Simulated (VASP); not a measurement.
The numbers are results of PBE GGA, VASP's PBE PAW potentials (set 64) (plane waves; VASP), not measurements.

VASP input:

INCAR:
```
! general
SYSTEM  = CuI
PREC    = Accurate
ENCUT   = 400
LREAL   = .FALSE.
LASPH   = .TRUE.

! electronic loop
EDIFF   = 1E-6
NELM    = 100
ALGO    = Normal
LMAXMIX = 4

! smearing
ISMEAR  = 0
SIGMA   = 0.05

! functional
GGA     = PE

! ions
ISIF    = 2

! output
LWAVE   = .FALSE.
LCHARG  = .FALSE.
```

POSCAR:
```
CuI
4.3635560
  0.0000000000   0.7071067725   0.7071067725
  0.7071067725   0.0000000000   0.7071067725
  0.7071067725   0.7071067725   0.0000000000
Cu I
1 1
direct
  0.0000000000   0.0000000000   0.0000000000
  0.2500000000   0.2500000000   0.2500000000
```

**KPOINTS**
```
K-points
0
Gamma
1 1 1
0 0 0
```

POTCAR, in this order: Cu I (PBE.64 set). Program: vasp_std.

Output

OUTCAR:
```
 ion  position               nearest neighbor table
   1  0.000  0.000  0.000-   2 2.67   2 2.67   2 2.67   2 2.67
   2  0.250  0.250  0.250-   1 2.67   1 2.67   1 2.67   1 2.67
  LATTYP: Found a face centered cubic cell.
 ALAT       =     6.1710000000
 Subroutine PRICEL returns:
 Original cell was already a primitive cell.
 Subroutine GETGRP returns: Found 24 space group operations
The static configuration has the point symmetry T_d .
The dynamic configuration has the point symmetry T_d .
 Subroutine INISYM returns: Found 24 space group operations
 Subroutine IBZKPT returns following result:
 Found      1 irreducible k-points:

 Following reciprocal coordinates:
            Coordinates               Weight
  0.000000  0.000000  0.000000      1.000000
   k-points           NKPTS =      1   k-points in BZ     NKDIM =      1   number of bands    NBANDS=     13
   number of dos      NEDOS =    301   number of ions     NIONS =      2
   total plane-waves  NPLWV =  21952
   dimension x,y,z NGX =    28 NGY =   28 NGZ =   28
   dimension x,y,z NGXF=    56 NGYF=   56 NGZF=   56
   ions per type =               1   1
   PREC   = accura    normal or accurate (medium, high low for compatibility)
   ISTART =      0    job   : 0-new  1-cont  2-samecut
   ICHARG =      2    charge: 1-file 2-atom 10-const
   ISPIN  =      1    spin polarized calculation?
   LNONCOLLINEAR =      F non collinear calculations
   LSORBIT =      F    spin-orbit coupling
   INIWAV =      1    electr: 0-lowe 1-rand  2-diag
   ENCUT  =  400.0 eV  29.40 Ry    5.42 a.u.   7.12  7.12  7.12*2*pi/ulx,y,z
   NELM   =    100;   NELMIN=  2; NELMDL= -5     # of ELM steps
   EDIFF  = 0.1E-05   stopping-criterion for ELM
   LREAL  =      F    real-space projection
   NLSPLINE    = F    spline interpolate recip. space projectors
   LMAXMIX     =    4 max onsite mixed and CHGCAR
   VOSKOWN=      0    Vosko Wilk Nusair interpolation
   EDIFFG = 0.1E-04   stopping-criterion for IOM
   NSW    =      0    number of steps for IOM
   NBLOCK =      1;   KBLOCK =      1    inner block; outer block
   IBRION =     -1    ionic relax: 0-MD 1-quasi-New 2-CG
   NFREE  =      0    steps in history (QN), initial steepest desc. (CG)
   ISIF   =      2    stress and relaxation
   ISYM   =      2    0-nonsym 1-usesym 2-fastsym
   TEIN   =    0.0    initial temperature
   TEBEG  =    0.0;   TEEND  =   0.0 temperature during run
   SMASS  =  -3.00    Nose mass-parameter (am)
   PSTRESS=    0.0 pullay stress
   NELECT =      18.0000    total number of electrons
   EFERMI =   0.00;   METHOD = LEGACY
   ISMEAR =     0;   SIGMA  =   0.05  broadening in eV -4-tet -1-fermi 0-gaus
   IALGO  =     38    algorithm
   LDIAG  =      T    sub-space diagonalisation (order eigenvalues)
   IMIX   =      4    mixing-type and parameters
     AMIX     =   0.40;   BMIX     =  1.00
     AMIX_MAG =   1.60;   BMIX_MAG =  1.00
     AMIN     =   0.10
   GGA     = PE    functional components
   VOSKOWN =     0    Vosko Wilk Nusair interpolation
   LHFCALC =     F    Hartree Fock is set to
   LHFONE  =     F    Hartree Fock one center treatment
   AEXX    =    0.0000 exact exchange contribution
   IVDW    =     0    specifies the selected vdW correction
   LEPSILON=     F    determine dielectric tensor
   LRPA    =     F    only Hartree local field effects (RPA)
  energy-cutoff  :      400.00
  volume of cell :       58.75
      direct lattice vectors                 reciprocal lattice vectors
     0.000000000  3.085500000  3.085500000    -0.162048290  0.162048290  0.162048290
     3.085500000  0.000000000  3.085500000     0.162048290 -0.162048290  0.162048290
     3.085500000  3.085500000  0.000000000     0.162048290  0.162048290 -0.162048290
 k-point     1 :   0.0000 0.0000 0.0000  plane waves:    1067
 maximum number of plane-waves:      1067
```

**OSZICAR**
```
       N       E                     dE             d eps       ncg     rms          rms(c)
DAV:   1     0.108332505895E+03    0.10833E+03   -0.72859E+03    26   0.122E+03
DAV:   2     0.128969845666E+02   -0.95436E+02   -0.91183E+02    26   0.246E+02
DAV:   3     0.386063508515E+01   -0.90363E+01   -0.82186E+01    36   0.724E+01
DAV:   4     0.354369091897E+01   -0.31694E+00   -0.31679E+00    26   0.146E+01
DAV:   5     0.353074991498E+01   -0.12941E-01   -0.12941E-01    31   0.364E+00    0.397E+00
DAV:   6     0.430161549322E+01    0.77087E+00   -0.97803E-01    34   0.323E+01    0.245E+00
DAV:   7     0.441832771981E+01    0.11671E+00   -0.13654E+00    26   0.103E+01    0.267E+00
DAV:   8     0.441012477663E+01   -0.82029E-02   -0.57812E-02    34   0.689E+00    0.242E+00
DAV:   9     0.440405831821E+01   -0.60665E-02   -0.57135E-03    34   0.152E+00    0.939E-01
DAV:  10     0.440270857736E+01   -0.13497E-02   -0.43525E-03    34   0.875E-01    0.710E-01
DAV:  11     0.440280792292E+01    0.99346E-04   -0.21339E-04    39   0.361E-01    0.398E-01
DAV:  12     0.440283381951E+01    0.25897E-04   -0.96548E-05    26   0.776E-02    0.101E-01
DAV:  13     0.440283113075E+01   -0.26888E-05   -0.40156E-06    26   0.348E-02    0.659E-02
DAV:  14     0.440283168507E+01    0.55433E-06   -0.39118E-06    26   0.468E-02
   1 F= 0.44028317E+01 E0= 0.44028317E+01  d E =-.416347E-11
```

File OUTCAR:
```
------------------------ aborting loop because EDIFF is reached ----------------------------------------
  FORCE on cell =-STRESS in cart. coord.  units (eV):
  Direction    XX          YY          ZZ          XY          YZ          ZX
  --------------------------------------------------------------------------------------
  Total       14.1146935     14.1146935     14.1146935     -0.0000000      0.0000000      0.0000000
  in kB      384.9243516    384.9243516    384.9243516     -0.0000000      0.0000000      0.0000000
  external PRESSURE =     384.9243516 kB  Pullay stress =       0.0000000 kB
  volume of cell :       58.75
      direct lattice vectors                 reciprocal lattice vectors
     0.000000000  3.085500000  3.085500000    -0.162048290  0.162048290  0.162048290
     3.085500000  0.000000000  3.085500000     0.162048290 -0.162048290  0.162048290
     3.085500000  3.085500000  0.000000000     0.162048290  0.162048290 -0.162048290
  FREE ENERGIE OF THE ION-ELECTRON SYSTEM (eV)
  ---------------------------------------------------
  free  energy   TOTEN  =         4.4028316851 eV

  energy  without entropy=        4.4028316851  energy(sigma->0) =        4.40283169
```
(Selected blocks of OUTCAR.)

The compound is CuI in the zinc blende structure. The cell was not relaxed at this level. The k-mesh is coarse (spacing up to 1.76 per Å, 2π included), so the numbers may not be converged in it. The run is one of a series of settings (KPOINTS 1×1×1 Γ-centred mesh against the base run), some of them coarse on purpose.
